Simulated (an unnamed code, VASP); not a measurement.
# Cross-check of PtS2 between VASP and the unnamed code, part 2 of 2

One calculation is typed for both programs; each brings its own data sets. How far apart do they land? The cell is generated by rule, not measured, and may not be a known phase. The cell is taken from a series of runs on this material, whose earlier steps may have relaxed, scaled, displaced or heated it; both programs get it as it stands.

VASP 6.6.1 and the unnamed code.

So far. Step 5 (VASP: single point, PBE, pair 2): The run ends at a pressure of -0.35 GPa, with forces up to 0.11 eV/Å.

### Step 6. The unnamed code: single point, PBE, pair 2

Level of this step: the unnamed code beside VASP: Kohn-Sham DFT, plane waves, PBE (unnamed code).

The same cell, functional, mesh and smearing now go to the unnamed code, which takes its cutoff from its data sets.

The cell is taken from a series of runs on this material, whose earlier steps may have relaxed, scaled, displaced or heated it; both programs get it as it stands.

Contents of input.yaml:

```yaml
crystal:
  lattice:
    - [5.4509941254, 0.0, 0.0]
    - [0.0, 5.4509941254, 0.0]
    - [0.0, 0.0, 3.8209341452]
  atoms:
    - { symbol: Pt, position: [0.0, 0.0, 0.0] }
    - { symbol: Pt, position: [0.5, 0.5, 0.5] }
    - { symbol: S, position: [0.3151596351, 0.304781979, 0.0] }
    - { symbol: S, position: [0.6848403649, 0.695218021, 0.0] }
    - { symbol: S, position: [0.804781979, 0.1848403649, 0.5] }
    - { symbol: S, position: [0.195218021, 0.8151596351, 0.5] }
kpoints:
  mp_grid: { grid: [6, 6, 8] }
hamiltonian:
  xc: pbe
scf:
  occupations: { method: methfessel_paxton, width: 0.15 }
output:
  forces: true
  stress: true
  eigenvalues: true
```

Command:

```bash
dft run input.yaml --threads 8 --pin off --max-ram 14336MiB --backend cpu --events-out ev --progress --plain --runs-dir out
```

Numbers of over 12 decimals in the logs are rounded to 6 here.

What it wrote:

```text
[...]
Crystal: 6 atoms, lattice volume = 113.533 Å³
Basis set: ecut = 420 eV, 2217 PW (Γ), exchange–correlation on 80×80×54 points (8 copies of the dense FFT grid, shifted against one another)
Bands: 36, of which v1, the nominal top of the filled ones, is band 30 counted from 1 (29 counted from 0)
Symmetry: 8 space group operations
[...]
k-points: 55 of 288
[...]
k-point 0: bands = [... 26 lower, 8.8063, 9.6901, 9.9499, 9.9499, 10.3413, 12.6807, 12.6807, 12.8986, ... 2 higher]
  k-point 1: bands = [... 26 lower, 9.2680, 9.6407, 9.9471, 9.9471, 10.1185, 12.1581, 12.1581, 12.5238, ... 2 higher]
  k-point 2: bands = [... 26 lower, 9.5049, 9.6355, 9.8892, 9.8892, 9.9812, 11.5221, 11.5221, 11.6371, ... 2 higher]
  k-point 54: bands = [... 26 lower, 9.6820, 9.6820, 9.7700, 9.7700, 11.1820, 11.1820, 11.2412, 11.2412, ... 2 higher]
[key lines of the parts left out:]
SCF converged after 7 iterations
Free energy (F): -28654.459043 eV
Fermi energy:    10.093866 eV
P = ⅓ Tr σ = -0.0318 GPa (-0.318 kbar)
```

The job ended after 1.3 s (8 threads of Arm Neoverse V2, shared host).

The run ends at a pressure of -0.03 GPa, with forces up to 0.11 eV/Å.

### Step 7. Comparison

What differs besides the data sets and the points named for the pairs above, as far as they apply: the data sets hold 60 valence electrons in the unnamed code (on its default PAW (the set named soft_2) files) and 44 in VASP. Total energies have different zeros and are not compared.

The two programs side by side:

```csv
quantity,unnamed code,VASP,difference
pressure (GPa),-0.03,-0.35,+0.31
```

Forces (eV/Å; atoms numbered as in POSCAR):

```csv
atom,"unnamed code x, y, z","VASP x, y, z"
Pt1,"0.000, 0.000, 0.000","0.000, 0.000, 0.000"
Pt2,"0.000, 0.000, 0.000","0.000, 0.000, 0.000"
S3,"0.076, -0.073, 0.000","0.083, -0.067, 0.000"
S4,"-0.076, 0.073, 0.000","-0.083, 0.067, 0.000"
S5,"-0.073, -0.076, 0.000","-0.067, -0.083, 0.000"
S6,"0.073, 0.076, 0.000","0.067, 0.083, 0.000"
```

The forces differ by 4.3 meV/Å r.m.s., which is 8.6 % of the r.m.s. force of 0.050 eV/Å (both taken over all components).

### Step 8. VASP: single point, PBE, pair 3

A single point takes one fixed geometry, so differences don't come from the geometry; what else differs is listed under the comparison.

Contents of INCAR:

```
SYSTEM = PtS2
PREC = Accurate
ENCUT = 500
EDIFF = 1E-06
NELM = 120
ISMEAR = 1
SIGMA = 0.15
LREAL = .FALSE.
ALGO = Normal
GGA = PE
NBANDS = 28
LASPH = .TRUE.
LORBIT = 11
LWAVE = .FALSE.
LCHARG = .FALSE.
ISIF = 2
GGA_COMPAT = .FALSE.
KPAR = 2
```

Contents of POSCAR:

```
PtS2
1.0
    5.4509941254      0.0000000000      0.0000000000
    0.0000000000      5.4509941254      0.0000000000
    0.0000000000      0.0000000000      3.8209341452
Pt S
2 4
Direct
    0.0000000000      0.0000000000      0.0000000000
    0.5000000000      0.5000000000      0.5000000000
    0.3203484631      0.2995931509      0.0000000000
    0.6796515369      0.7004068491      0.0000000000
    0.7995931509      0.1796515369      0.5000000000
    0.2004068491      0.8203484631      0.5000000000
```

Contents of KPOINTS:

```
Automatic mesh
0
Gamma
6 6 8
0 0 0
```

Potentials, in the order of the species: Pt and S (PBE family, release 64).

Command:

```bash
mpirun -np 2 vasp_std
```

What it wrote:

```text
[... set-up lines as in an earlier step ...]
 entering main loop
       N       E                     dE             d eps       ncg     rms          rms(c)
DAV:   1     0.252632799462E+03    0.25263E+03   -0.20282E+04  3104   0.137E+03
DAV:   2    -0.161871389060E+02   -0.26882E+03   -0.26176E+03  3788   0.268E+02
DAV:   3    -0.320282072329E+02   -0.15841E+02   -0.15397E+02  3676   0.650E+01
DAV:   4    -0.323729962054E+02   -0.34479E+00   -0.34399E+00  3712   0.107E+01
[...]
DAV:  11    -0.288653900651E+02    0.57427E-04   -0.10436E-03  3484   0.213E-01    0.475E-02
DAV:  12    -0.288653809906E+02    0.90745E-05   -0.15716E-04  3416   0.968E-02    0.125E-02
DAV:  13    -0.288653803486E+02    0.64201E-06   -0.87254E-06  3456   0.203E-02
   1 F= -.28865380E+02 E0= -.28865945E+02  d E =0.169474E-02
```

Parts of OUTCAR (step 8):

```text
  Total       -0.2292105     -0.2292105     -0.4676263      0.0000002      0.0000000      0.0000000
  in kB       -3.2346256     -3.2346256     -6.5991574      0.0000035      0.0000000      0.0000000
  external PRESSURE =      -4.3561362 kB  Pullay stress =       0.0000000 kB

 POSITION                                       TOTAL-FORCE (eV/Angst)
 -----------------------------------------------------------------------------------
      0.00000      0.00000      0.00000         0.000000      0.000000      0.000000
      2.72550      2.72550      1.91047         0.000000      0.000000      0.000000
      1.74622      1.63308      0.00000         0.141548     -0.114267      0.000000
      3.70478      3.81791      0.00000        -0.141548      0.114267      0.000000
      4.35858      0.97928      1.91047        -0.114267     -0.141548      0.000000
      1.09242      4.47171      1.91047         0.114267      0.141548      0.000000
 -----------------------------------------------------------------------------------
    total drift:                                0.000000     -0.000000     -0.000000

  FREE ENERGIE OF THE ION-ELECTRON SYSTEM (eV)
  ---------------------------------------------------
  free  energy   TOTEN  =       -28.8653803486 eV

  energy  without entropy=      -28.8670750847  energy(sigma->0) =      -28.86594526

[... 2 parts as in an earlier step ...]

[... 1 further part left out ...]
[key lines of the parts left out:]
E-fermi :   6.0042
```

The run ends at a pressure of -0.44 GPa, with forces up to 0.18 eV/Å.

### Step 9. The unnamed code: single point, PBE, pair 3

The same cell, functional, mesh and smearing now go to the unnamed code, which takes its cutoff from its data sets.

The cell is taken from a series of runs on this material, whose earlier steps may have relaxed, scaled, displaced or heated it; both programs get it as it stands.

input.yaml, the sections that differ from step 6:

```yaml
crystal:
  lattice:
    - [5.4509941254, 0.0, 0.0]
    - [0.0, 5.4509941254, 0.0]
    - [0.0, 0.0, 3.8209341452]
  atoms:
    - { symbol: Pt, position: [0.0, 0.0, 0.0] }
    - { symbol: Pt, position: [0.5, 0.5, 0.5] }
    - { symbol: S, position: [0.3203484631, 0.2995931509, 0.0] }
    - { symbol: S, position: [0.6796515369, 0.7004068491, 0.0] }
    - { symbol: S, position: [0.7995931509, 0.1796515369, 0.5] }
    - { symbol: S, position: [0.2004068491, 0.8203484631, 0.5] }
# kpoints, hamiltonian, scf, output: as in step 6
```

Command:

```bash
dft run input.yaml --threads 8 --pin off --max-ram 14336MiB --backend cpu --events-out ev --progress --plain --runs-dir out
```

What it wrote:

```text
[...]
Crystal: 6 atoms, lattice volume = 113.533 Å³
Basis set: ecut = 420 eV, 2217 PW (Γ), exchange–correlation on 80×80×54 points (8 copies of the dense FFT grid, shifted against one another)
Bands: 36, of which v1, the nominal top of the filled ones, is band 30 counted from 1 (29 counted from 0)
Symmetry: 8 space group operations
[...]
k-points: 55 of 288
[...]
k-point 0: bands = [... 26 lower, 8.8240, 9.6550, 9.9580, 9.9580, 10.3646, 12.6742, 12.6742, 12.9078, ... 2 higher]
  k-point 1: bands = [... 26 lower, 9.2446, 9.6077, 9.9515, 9.9515, 10.1411, 12.1587, 12.1587, 12.5291, ... 2 higher]
  k-point 2: bands = [... 26 lower, 9.4752, 9.6246, 9.8846, 9.8846, 9.9883, 11.5325, 11.5325, 11.6404, ... 2 higher]
  k-point 54: bands = [... 26 lower, 9.6687, 9.6687, 9.7661, 9.7661, 11.1870, 11.1870, 11.2650, 11.2650, ... 2 higher]
[key lines of the parts left out:]
SCF converged after 7 iterations
Free energy (F): -28654.482309 eV
Fermi energy:    10.104408 eV
P = ⅓ Tr σ = -0.1189 GPa (-1.189 kbar)
```

The job ended after 1.4 s (8 threads of Arm Neoverse V2, shared host).

The run ends at a pressure of -0.12 GPa, with forces up to 0.18 eV/Å.

### Step 10. Comparison

What differs besides the data sets and the points named for the pairs above, as far as they apply: the data sets hold 60 valence electrons in the unnamed code (on its default PAW (the set named soft_2) files) and 44 in VASP. Total energies have different zeros and are not compared.

The two programs side by side:

```csv
quantity,unnamed code,VASP,difference
pressure (GPa),-0.12,-0.44,+0.32
```

Forces (eV/Å; atoms numbered as in POSCAR):

```csv
atom,"unnamed code x, y, z","VASP x, y, z"
Pt1,"0.000, 0.000, 0.000","0.000, 0.000, 0.000"
Pt2,"0.000, 0.000, 0.000","0.000, 0.000, 0.000"
S3,"0.134, -0.120, 0.000","0.142, -0.114, 0.000"
S4,"-0.134, 0.120, 0.000","-0.142, 0.114, 0.000"
S5,"-0.120, -0.134, 0.000","-0.114, -0.142, 0.000"
S6,"0.120, 0.134, 0.000","0.114, 0.142, 0.000"
```

The forces differ by 4.3 meV/Å r.m.s., which is 5.0 % of the r.m.s. force of 0.086 eV/Å (both taken over all components).

### Step 11. Outcome

```json
{
 "r.m.s. force difference (single point, PBE, pair 1)": "4.5 meV/Å",
 "r.m.s. force difference (single point, PBE, pair 2)": "4.3 meV/Å",
 "r.m.s. force difference (single point, PBE, pair 3)": "4.3 meV/Å"
}
```

What this shows: The r.m.s. force difference is 4.5 meV/Å (single point, PBE, pair 1), within the 12 meV/Å picked in this series as the mark of a large difference. The data sets hold unlike numbers of valence electrons (60 in the unnamed code and 44 in VASP), so part of the differences may come from the potentials. 5 further pairs of this series are not shown here. Such differences can come from data sets, numerical settings and the points named under the comparisons, not from the functional's error against experiment.

[Lines on the potential files, build, host, timing and source positions are cut from VASP's logs without a mark.]

[Logs are printed without paths, hosts, clocks, repeated set-up lines and the standing remarks that a program may print on its own settings, such as how far it seeks lower states.]

[Hosts, paths, dates, database ids (printed as entryN), source tags and the programs' standing remarks are cut or masked in the printed files.]

[VASP runs that did not converge can be left out without a line of their own.]
